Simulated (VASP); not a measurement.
VASP runs on SiNi6Ge (space group P4/mmm) share one base input (PBEsol GGA, plane waves, VASP's PBE PAW potentials (set 64)) and change the settings named in each case.

**KPOINTS**
```
Automatic mesh
0
Gamma
6 6 3
0 0 0
```

### POSCAR
```
SiNi6Ge
1
    3.5333850000     0.0000000000     0.0000000000
    0.0000000000     3.5333850000     0.0000000000
    0.0000000000     0.0000000000     7.0547370000
Si Ni Ge
1 6 1
Direct
  0.0000000000   0.0000000000   0.5000000000
  0.5000000000   0.5000000000   0.0000000000
  0.5000000000   0.5000000000   0.5000000000
  0.5000000000   0.0000000000   0.2567800000
  0.5000000000   0.0000000000   0.7432200000
  0.0000000000   0.5000000000   0.2567800000
  0.0000000000   0.5000000000   0.7432200000
  0.0000000000   0.0000000000   0.0000000000
```

INCAR:
```
ALGO  =  Normal
EDIFF  =  1E-6
ENCUT  =  300
GGA  =  PS
ISIF  =  2
ISMEAR  =  -1
LASPH  =  .TRUE.
LCHARG  =  .FALSE.
LMAXMIX  =  4
LREAL  =  .FALSE.
LWAVE  =  .FALSE.
NELM  =  100
PREC  =  Accurate
SIGMA  =  0.1
SYSTEM  =  SiNi6Ge
```

POTCAR, in this order: Si Ni Ge_d (PBE.64 set). Program: vasp_std.

```tsv
change	E(σ→0) (eV/atom)	pressure (GPa)	largest force (eV/Å)	−TS (eV)
base run	-6.3764	-6.95	0.000	-0.1340
GGA removed, POTCAR Si Ni Ge_d (LDA.64 set)	-6.7677	…	…	…
GGA_COMPAT = .FALSE., LNONCOLLINEAR = .TRUE., LSORBIT = .TRUE., MAGMOM = 0.0 0.0 0.0 0.0 0.0 0.0 0.0 0.0 0.0 0.0 0.0 0.0 0.0 0.0 0.0 0.0 0.0 0.0 0.0 0.0 0.0 0.0 0.0 0.0, program vasp_ncl	-6.3837	…	…	…
KPOINTS 8×8×4 Γ-centred mesh	-6.3767	-7.00	0.002	-0.1400
```

Problem. Fill in the missing entries.

Solution. 
- GGA removed, POTCAR Si Ni Ge_d (LDA.64 set), pressure (GPa): -13.30
- GGA removed, POTCAR Si Ni Ge_d (LDA.64 set), largest force (eV/Å): 0.015
- GGA removed, POTCAR Si Ni Ge_d (LDA.64 set), −TS (eV): -0.1306
- GGA_COMPAT = .FALSE., LNONCOLLINEAR = .TRUE., LSORBIT = .TRUE., MAGMOM = 0.0 0.0 0.0 0.0 0.0 0.0 0.0 0.0 0.0 0.0 0.0 0.0 0.0 0.0 0.0 0.0 0.0 0.0 0.0 0.0 0.0 0.0 0.0 0.0, program vasp_ncl, pressure (GPa): -6.88
- GGA_COMPAT = .FALSE., LNONCOLLINEAR = .TRUE., LSORBIT = .TRUE., MAGMOM = 0.0 0.0 0.0 0.0 0.0 0.0 0.0 0.0 0.0 0.0 0.0 0.0 0.0 0.0 0.0 0.0 0.0 0.0 0.0 0.0 0.0 0.0 0.0 0.0, program vasp_ncl, largest force (eV/Å): 0.001
- GGA_COMPAT = .FALSE., LNONCOLLINEAR = .TRUE., LSORBIT = .TRUE., MAGMOM = 0.0 0.0 0.0 0.0 0.0 0.0 0.0 0.0 0.0 0.0 0.0 0.0 0.0 0.0 0.0 0.0 0.0 0.0 0.0 0.0 0.0 0.0 0.0 0.0, program vasp_ncl, −TS (eV): -0.1345

Energies of different potentials or functionals have different zeros.  At 300 eV the pressure can carry a Pulay error. The 6×6×3 mesh isn't converged for −TS: the 8×8×4 mesh moves it by more than the LDA or spin–orbit coupling does, so those small shifts in −TS carry no physical meaning. With spin–orbit coupling, the change in the largest force is also within the mesh error, and the change in pressure is barely larger than what the denser mesh does, so it isn't resolved either. All runs started without magnetic moments, and no magnetic state was tried.

Left out are runs that ran out of time, are held back, or changed the cell or the kind of run, fixed moments of cells without a moment, rows past the twelfth, gaps on odd meshes and pressures of charged cells.

The structure comes from a computed database's SiNi6Ge entry (P4/mmm); how it stands against other phases isn't given here. The cell was not relaxed at this level, its lattice was scaled by up to 2.5 %.
